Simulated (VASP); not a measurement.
LaAs (strained zincblende): a r²SCAN single-point calculation in VASP

INCAR

```
PREC = Accurate
LASPH = .TRUE.
ISIF = 2
ENCUT = 520
EDIFF = 1E-7
NELM = 120
NSW = 0
SIGMA = 0.01
METAGGA = R2SCAN
LCHARG = .FALSE.
ISMEAR = 0
NBANDS = 15
LREAL = .FALSE.
LWAVE = .FALSE.
IBRION = -1
ALGO = Normal
```

KPOINTS

```
KPOINTS created by Atomic Simulation Environment
0
Gamma
6 6 6
0 0 0
```

KPOINTS_OPT

```
special points
7
Reciprocal
0.0000000000 0.0000000000 0.0000000000 1
-0.5000000000 -0.5000000000 0.0000000000 1
-0.3750000000 -0.3750000000 0.2500000000 1
-0.3750000000 0.0000000000 0.3750000000 1
0.0000000000 0.0000000000 0.5000000000 1
-0.5000000000 -0.2500000000 0.2500000000 1
0.2500000000 -0.5000000000 -0.2500000000 1
```

POSCAR

```
La As
 1.0000000000000000
     0.0113337719000000    3.4114653322000001    3.4114653322000001
     3.4114653322000001    0.0113337719000000    3.4114653322000001
     3.4114653322000001    3.4114653322000001    0.0113337719000000
 La  As
   1   1
Cartesian
  0.0023500240882808  0.0023500240882808  0.0023500240882808
  1.7062160849867196  1.7062160849867196  1.7062160849867196
```

VASP ran with the recommended PBE PAW datasets (16 valence electrons in the cell).

Command

```
mpirun -np 1 vasp_std
```

OSZICAR

```
N       E                     dE             d eps       ncg     rms          rms(c)
DAV:   1     0.106062346160E+03    0.10606E+03   -0.57243E+03   968   0.126E+03
DAV:   2    -0.337175301706E+02   -0.13978E+03   -0.12880E+03  1247   0.195E+02
DAV:   3    -0.509307813547E+02   -0.17213E+02   -0.16931E+02  1418   0.114E+02
DAV:   4    -0.517297278415E+02   -0.79895E+00   -0.79458E+00  1810   0.186E+01
DAV:   5    -0.517628064089E+02   -0.33079E-01   -0.33062E-01  1232   0.335E+00    0.426E+00
DAV:   6    -0.470782311106E+02    0.46846E+01   -0.21007E+00  1477   0.836E+00    0.258E+00
DAV:   7    -0.471123247858E+02   -0.34094E-01   -0.14432E+00  1657   0.594E+00    0.126E+00
DAV:   8    -0.471155975560E+02   -0.32728E-02   -0.26888E-01  1712   0.352E+00    0.679E-01
DAV:   9    -0.471199054390E+02   -0.43079E-02   -0.41508E-02  1774   0.127E+00    0.287E-01
DAV:  10    -0.471183418999E+02    0.15635E-02   -0.74434E-03  1824   0.800E-01    0.134E-01
DAV:  11    -0.471185060957E+02   -0.16420E-03   -0.24354E-03  1860   0.413E-01    0.472E-02
DAV:  12    -0.471184982791E+02    0.78166E-05   -0.33731E-04  1854   0.201E-01    0.171E-02
DAV:  13    -0.471184999399E+02   -0.16608E-05   -0.27656E-05  1607   0.443E-02    0.907E-03
DAV:  14    -0.471185005653E+02   -0.62545E-06   -0.15335E-05  1399   0.267E-02    0.220E-03
DAV:  15    -0.471185011707E+02   -0.60538E-06   -0.19833E-06  1625   0.133E-02    0.124E-03
DAV:  16    -0.471185011645E+02    0.62416E-08   -0.20073E-07  1372   0.295E-03
   1 F= -.47118501E+02 E0= -.47118501E+02  d E =-.106168E-71
       N       E                     dE             ncg
DAV:   1     0.108939895385E+04   -0.27495E+04      210
DAV:   2     0.101955992154E+03   -0.98744E+03      281
DAV:   3     0.464248872454E+01   -0.97314E+02      315
DAV:   4     0.408913003003E+00   -0.42336E+01      398
DAV:   5     0.313927176923E+00   -0.94986E-01      282
DAV:   6     0.304492025939E+00   -0.94352E-02      376
DAV:   7     0.304194396173E+00   -0.29763E-03      282
DAV:   8     0.304153390302E+00   -0.41006E-04      383
DAV:   9     0.304152439284E+00   -0.95102E-06      289
DAV:  10     0.304152368042E+00   -0.71243E-07      278
```

From OUTCAR

```
k-points           NKPTS =     32   k-points in BZ     NKDIM =     32   number of bands    NBANDS=     15

   NELECT =      16.0000    total number of electrons

   dimension x,y,z NGX =    36 NGY =   36 NGZ =   36
   dimension x,y,z NGXF=    72 NGYF=   72 NGZF=   72

  energy-cutoff  :      520.00
  volume of cell :       79.01
      direct lattice vectors                 reciprocal lattice vectors
     0.011333772  3.411465332  3.411465332    -0.147297003  0.146809264  0.146809264
     3.411465332  0.011333772  3.411465332     0.146809264 -0.147297003  0.146809264
     3.411465332  3.411465332  0.011333772     0.146809264  0.146809264 -0.147297003

 k-points in reciprocal lattice and weights: KPOINTS created by Atomic Simulation Env
   0.00000000  0.00000000  0.00000000       0.005
   0.16666667  0.00000000  0.00000000       0.028
   0.33333333  0.00000000 -0.00000000       0.028
   0.50000000  0.00000000  0.00000000       0.014
   0.16666667  0.16666667  0.00000000       0.028
   0.33333333  0.16666667 -0.00000000       0.056
   0.50000000  0.16666667 -0.00000000       0.056
  -0.33333333  0.16666667  0.00000000       0.056
   ...

 E-fermi :   3.1462

 k-point     1 :       0.0000    0.0000    0.0000
  band No.  band energies     occupation
      1     -30.1280      2.00000
      2     -13.3470      2.00000
      3     -13.3466      2.00000
      4     -13.3466      2.00000
      5      -6.2938      2.00000
      6       1.8367      2.00000
      7       1.8570      2.00000
      8       1.8570      2.00000
      9       5.0004      0.00000
     10       6.1346      0.00000
     11       6.1372      0.00000
     12       6.1372      0.00000
     13       6.3087      0.00000
     14       6.3095      0.00000
     15       6.3116      0.00000

 k-point     2 :       0.1667    0.0000    0.0000
  band No.  band energies     occupation
      1     -30.1250      2.00000
      2     -13.4167      2.00000
      3     -13.3548      2.00000
      4     -13.3546      2.00000
      5      -6.1609      2.00000
      6       1.6970      2.00000
      7       1.9499      2.00000
      8       1.9650      2.00000
      9       5.4411      0.00000
     10       5.9745      0.00000
     11       5.9819      0.00000
     12       6.1181      0.00000
     13       6.2475      0.00000
     14       6.2477      0.00000
     15       6.3104      0.00000

 k-point     3 :       0.3333    0.0000   -0.0000
  band No.  band energies     occupation
      1     -30.1189      2.00000
      2     -13.5504      2.00000
      3     -13.3706      2.00000
      4     -13.3705      2.00000
      5      -5.9133      2.00000
      6       1.7048      2.00000
      7       2.1512      2.00000
      8       2.1596      2.00000
      9       5.7565      0.00000
     10       5.9209      0.00000
     11       5.9334      0.00000
     12       6.0898      0.00000
     13       6.2524      0.00000
     14       6.2528      0.00000
     15       6.3136      0.00000

 k-point     4 :       0.5000    0.0000    0.0000
  band No.  band energies     occupation
      1     -30.1158      2.00000
      2     -13.6143      2.00000
      3     -13.3785      2.00000
      4     -13.3782      2.00000
      5      -5.7996      2.00000
      6       1.8705      2.00000
      7       2.2364      2.00000
      8       2.2408      2.00000
      9       5.7524      0.00000
     10       5.9938      0.00000
     11       6.0004      0.00000
     12       6.0033      0.00000
     13       6.2599      0.00000
     14       6.2608      0.00000
     15       6.3152      0.00000

 k-point     5 :       0.1667    0.1667    0.0000
  band No.  band energies     occupation
      1     -30.1240      2.00000
      2     -13.4223      2.00000
      3     -13.3662      2.00000
      4     -13.3658      2.00000
      5      -6.1160      2.00000
      6       1.5303      2.00000
      7       2.0661      2.00000
      8       2.0781      2.00000
      9       5.4721      0.00000
     10       5.6692      0.00000
     11       6.1557      0.00000
     12       6.1698      0.00000
     13       6.1713      0.00000
     14       6.3169      0.00000
     15       6.3194      0.00000

 k-point     6 :       0.3333    0.1667   -0.0000
  band No.  band energies     occupation
      1     -30.1189      2.00000
      2     -13.5224      2.00000
      3     -13.3860      2.00000
      4     -13.3837      2.00000
      5      -5.9064      2.00000
      6       1.4810      2.00000
      7       2.2591      2.00000
      8       2.3017      2.00000
      9       5.3358      0.00000
     10       5.8813      0.00000
     11       6.0711      0.00000
     12       6.1612      0.00000
     13       6.2156      0.00000
     14       6.2822      0.00000
     15       6.3270      0.00000

 k-point     7 :       0.5000    0.1667   -0.0000
  band No.  band energies     occupation
      1     -30.1148      2.00000
      2     -13.5987      2.00000
      3     -13.4110      2.00000
      4     -13.3897      2.00000
      5      -5.7508      2.00000
      6       1.7927      2.00000
      7       2.2605      2.00000
      8       2.4090      2.00000
      9       5.4223      0.00000
     10       5.9435      0.00000
     11       6.0196      0.00000
     12       6.1000      0.00000
     13       6.2387      0.00000
     14       6.2704      0.00000
     15       6.3328      0.00000

 k-point     8 :      -0.3333    0.1667    0.0000
  band No.  band energies     occupation
      1     -30.1158      2.00000
      2     -13.5790      2.00000
      3     -13.4160      2.00000
      4     -13.3784      2.00000
      5      -5.7892      2.00000
      6       1.8607      2.00000
      7       2.1437      2.00000
      8       2.3059      2.00000
      9       5.6151      0.00000
     10       5.8041      0.00000
     11       6.0284      0.00000
     12       6.1044      0.00000
     13       6.2470      0.00000
     14       6.2582      0.00000
     15       6.3383      0.00000

 k-point     9 :      -0.1667    0.1667    0.0000
  band No.  band energies     occupation
      1     -30.1209      2.00000
      2     -13.4887      2.00000
      3     -13.3884      2.00000
      4     -13.3609      2.00000
      5      -5.9900      2.00000
      6       1.6225      2.00000
      7       2.0818      2.00000
      8       2.1324      2.00000
      9       5.7095      0.00000
     10       5.7191      0.00000
     11       5.9669      0.00000
     12       6.1714      0.00000
     13       6.2127      0.00000
     14       6.2671      0.00000
     15       6.3331      0.00000

 k-point    10 :       0.3333    0.3333   -0.0000
  band No.  band energies     occupation
      1     -30.1159      2.00000
      2     -13.5639      2.00000
      3     -13.4046      2.00000
      4     -13.4038      2.00000
      5      -5.7824      2.00000
      6       1.2322      2.00000
      7       2.6235      2.00000
      8       2.6324      2.00000
      9       4.8587      0.00000
     10       5.9778      0.00000
     11       6.1012      0.00000
     12       6.1964      0.00000
     13       6.1975      0.00000
     14       6.3176      0.00000
     15       6.3453      0.00000

 k-point    11 :       0.5000    0.3333   -0.0000
  band No.  band energies     occupation
      1     -30.1129      2.00000
      2     -13.6055      2.00000
      3     -13.4344      2.00000
      4     -13.4123      2.00000
      5      -5.6651      2.00000
      6       1.3782      2.00000
      7       2.7317      2.00000
      8       2.7888      2.00000
      9       4.8614      0.00000
     10       5.9355      0.00000
     11       6.0628      0.00000
     12       6.1686      0.00000
     13       6.1983      0.00000
     14       6.3004      0.00000
     15       6.3545      0.00000

 k-point    12 :      -0.3333    0.3333    0.0000
  band No.  band energies     occupation
      1     -30.1128      2.00000
      2     -13.5929      2.00000
      3     -13.4617      2.00000
      4     -13.3993      2.00000
      5      -5.6651      2.00000
      6       1.7873      2.00000
      7       2.3799      2.00000
      8       2.6187      2.00000
      9       4.9190      0.00000
     10       5.9167      0.00000
     11       6.0346      0.00000
     12       6.1479      0.00000
     13       6.2294      0.00000
     14       6.2737      0.00000
     15       6.3623      0.00000

 k-point    13 :       0.5000    0.5000   -0.0000
  band No.  band energies     occupation
      1     -30.1119      2.00000
      2     -13.6305      2.00000
      3     -13.4236      2.00000
      4     -13.4226      2.00000
      5      -5.6282      2.00000
      6       1.1819      2.00000
      7       3.0019      2.00000
      8       3.0088      2.00000
      9       4.7963      0.00000
     10       5.9229      0.00000
     11       6.0888      0.00000
     12       6.1674      0.00000
     13       6.1694      0.00000
     14       6.3237      0.00000
     15       6.3558      0.00000

 ...

  Total       -0.1403361     -0.1403361     -0.1403361     -0.0151713     -0.0151713     -0.0151713
  in kB       -2.8457497     -2.8457497     -2.8457497     -0.3076458     -0.3076458     -0.3076458
  external PRESSURE =      -2.8457497 kB  Pullay stress =       0.0000000 kB

 POSITION                                       TOTAL-FORCE (eV/Angst)
 -----------------------------------------------------------------------------------
      0.00235      0.00235      0.00235         0.000083      0.000083      0.000083
      1.70622      1.70622      1.70622        -0.000083     -0.000083     -0.000083
 -----------------------------------------------------------------------------------
    total drift:                                0.000590      0.000590      0.000590

  FREE ENERGIE OF THE ION-ELECTRON SYSTEM (eV)
  ---------------------------------------------------
  free  energy   TOTEN  =       -47.1185011645 eV

  energy  without entropy=      -47.1185011645  energy(sigma->0) =      -47.11850116
```

The gap between bands v and c is 1.69 eV and the least direct gap is 1.69 eV. The pressure is -0.3 GPa.

Band v is the last that the valence electrons fill when counted band by band, and c is the next.

The run took about 2.2 min on one core of a shared host (Intel Xeon Platinum 8488C) and held 0.24 GiB at most.
